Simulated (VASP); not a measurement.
Output of a VASP run:

### OSZICAR
```
...
DAV:   4    -0.141844615725E+02    0.92856E-02   -0.19350E-02  1289   0.155E+00    0.351E-01
DAV:   5    -0.141840260847E+02    0.43549E-03   -0.19471E-03  1452   0.461E-01    0.224E-01
DAV:   6    -0.141839035059E+02    0.12258E-03   -0.37233E-04  1419   0.254E-01    0.382E-02
DAV:   7    -0.141839073999E+02   -0.38940E-05   -0.68594E-05  1165   0.712E-02    0.161E-02
DAV:   8    -0.141839076180E+02   -0.21808E-06   -0.36818E-06  1110   0.216E-02
   7 F= -.12275865E+02 E0= -.12275865E+02  d E =-.477320E-01
       N       E                     dE             d eps       ncg     rms          rms(c)
DAV:   1    -0.141863705975E+02   -0.24632E-02   -0.51897E-01   976   0.572E+00    0.583E-01
DAV:   2    -0.141817489166E+02    0.46217E-02   -0.34527E-02  1127   0.205E+00    0.320E-01
DAV:   3    -0.141795385358E+02    0.22104E-02   -0.38294E-03  1217   0.820E-01    0.162E-01
DAV:   4    -0.141791529427E+02    0.38559E-03   -0.90297E-04  1419   0.394E-01    0.525E-02
DAV:   5    -0.141791384695E+02    0.14473E-04   -0.11975E-04  1480   0.111E-01    0.267E-02
DAV:   6    -0.141791377992E+02    0.67023E-06   -0.15704E-05  1168   0.337E-02    0.476E-03
DAV:   7    -0.141791380627E+02   -0.26345E-06   -0.20202E-06   871   0.137E-02
   8 F= -.12276570E+02 E0= -.12276570E+02  d E =-.484370E-01
       N       E                     dE             d eps       ncg     rms          rms(c)
DAV:   1    -0.141959343308E+02   -0.16797E-01   -0.13091E+00  1208   0.183E+01    0.132E+00
DAV:   2    -0.141579631278E+02    0.37971E-01   -0.85243E-02  1247   0.524E+00    0.633E-01
DAV:   3    -0.141467585082E+02    0.11205E-01   -0.33943E-02  1203   0.316E+00    0.150E-01
DAV:   4    -0.141466537931E+02    0.10472E-03   -0.20902E-03  1057   0.461E-01    0.851E-02
DAV:   5    -0.141465399843E+02    0.11381E-03   -0.13595E-04  1547   0.141E-01    0.266E-02
DAV:   6    -0.141465370984E+02    0.28859E-05   -0.20252E-05  1117   0.507E-02    0.739E-03
DAV:   7    -0.141465365420E+02    0.55634E-06   -0.20824E-06   856   0.131E-02
   9 F= -.12275755E+02 E0= -.12275755E+02  d E =0.815577E-03
       N       E                     dE             d eps       ncg     rms          rms(c)
DAV:   1    -0.141839444104E+02   -0.37407E-01   -0.46436E-01  1208   0.112E+01    0.763E-01
DAV:   2    -0.141709163633E+02    0.13028E-01   -0.29105E-02  1247   0.301E+00    0.375E-01
DAV:   3    -0.141669498815E+02    0.39665E-02   -0.12197E-02  1202   0.187E+00    0.875E-02
DAV:   4    -0.141669009915E+02    0.48890E-04   -0.75081E-04  1071   0.284E-01    0.476E-02
DAV:   5    -0.141668461916E+02    0.54800E-04   -0.48733E-05  1509   0.875E-02    0.153E-02
DAV:   6    -0.141668403994E+02    0.57922E-05   -0.86192E-06  1137   0.360E-02    0.430E-03
DAV:   7    -0.141668405679E+02   -0.16851E-06   -0.71892E-07   604   0.946E-03
  10 F= -.12277337E+02 E0= -.12277337E+02  d E =-.766757E-03
       N       E                     dE             d eps       ncg     rms          rms(c)
DAV:   1    -0.141649096796E+02    0.19307E-02   -0.34412E-02  1018   0.183E+00    0.134E-01
DAV:   2    -0.141646200597E+02    0.28962E-03   -0.23883E-03  1288   0.491E-01    0.688E-02
DAV:   3    -0.141645188486E+02    0.10121E-03   -0.22586E-04  1189   0.233E-01    0.320E-02
DAV:   4    -0.141645062559E+02    0.12593E-04   -0.32796E-05  1512   0.818E-02    0.123E-02
DAV:   5    -0.141645061406E+02    0.11524E-06   -0.23618E-06   844   0.168E-02
  11 F= -.12277595E+02 E0= -.12277595E+02  d E =-.257777E-03
```

File OUTCAR:
```
------------------------ aborting loop because EDIFF is reached ----------------------------------------
  FORCE on cell =-STRESS in cart. coord.  units (eV):
  Direction    XX          YY          ZZ          XY          YZ          ZX
  --------------------------------------------------------------------------------------
  Total        1.8913037      1.8913043      1.9121108      0.0000000      0.0000000      0.0000000
  in kB       50.1163938     50.1164101     50.6677486      0.0000000      0.0000000      0.0000000
  external PRESSURE =       0.3001842 kB  Pullay stress =      50.0000000 kB
  volume of cell :       60.46
      direct lattice vectors                 reciprocal lattice vectors
     1.799559713 -3.116929359  0.000000000     0.277845740 -0.160414287  0.000000000
     1.799559713  3.116929359  0.000000000     0.277845740  0.160414287 -0.000000000
     0.000000000  0.000000000  5.389752427    -0.000000000 -0.000000000  0.185537279
  FREE ENERGIE OF THE ION-ELECTRON SYSTEM (eV)
  ---------------------------------------------------
  free  energy   TOTEN  =       -14.1645061406 eV

  energy  without entropy=      -14.1645061406  energy(sigma->0) =      -14.16450614
  enthalpy is  TOTEN    =       -12.2775949682 eV   P V=        1.8869111724

 reached required accuracy - stopping structural energy minimisation
```
(Selected blocks of OUTCAR.)

### POSCAR
```
SnS2
1
    1.8256807167    -3.1621720361     0.0000000000
    1.8256807167     3.1621720361     0.0000000000
    0.0000000000     0.0000000000     6.0159356862
Sn S
1 2
Direct
  0.0000000000   0.0000000000   0.0000000000
  0.3333330000   0.6666670000   0.2448787866
  0.6666670000   0.3333330000   0.7551212134
```

Reconstruct the remaining input files.

This is not unique; one that fits is the input of the run itself, PBEsol GGA, plane waves, VASP's PBE PAW potentials (set 64).

File KPOINTS:
```
Regular mesh
0
gamma
  7 7 4
0 0 0
```

**INCAR**
```
GGA  =  PS   ! PBEsol
EDIFFG  =  -0.02
SYSTEM  =  SnS2
ALGO  =  Normal
PSTRESS  =  50   ! kbar
EDIFF  =  1E-6   ! SCF stop (eV)
ISMEAR  =  0   ! Gaussian
LREAL  =  .False.
IBRION  =  2
SIGMA  =  0.05
ENCUT  =  500   ! plane-wave cut-off (eV)
PREC  =  Accurate
ISIF  =  3
NSW  =  40   ! most ionic steps
LMAXMIX  =  4
LWAVE  =  .False.
LASPH  =  .True.   ! aspherical one-centre terms
NELM  =  100
LCHARG  =  .False.
```

POTCAR, in this order: Sn_d S (PBE.64 set). Program: vasp_std.

Energy and stress use the plane-wave basis of the starting cell. Without a dispersion term in the relaxation, distances and binding between the weakly bound layers, chains or molecules are unreliable, and so is what depends on them.

The compound is SnS2 in the 1T layered structure. This run relaxes it under an external pressure of 5 GPa. Symmetry was kept, so distortions that lower it aren't found.
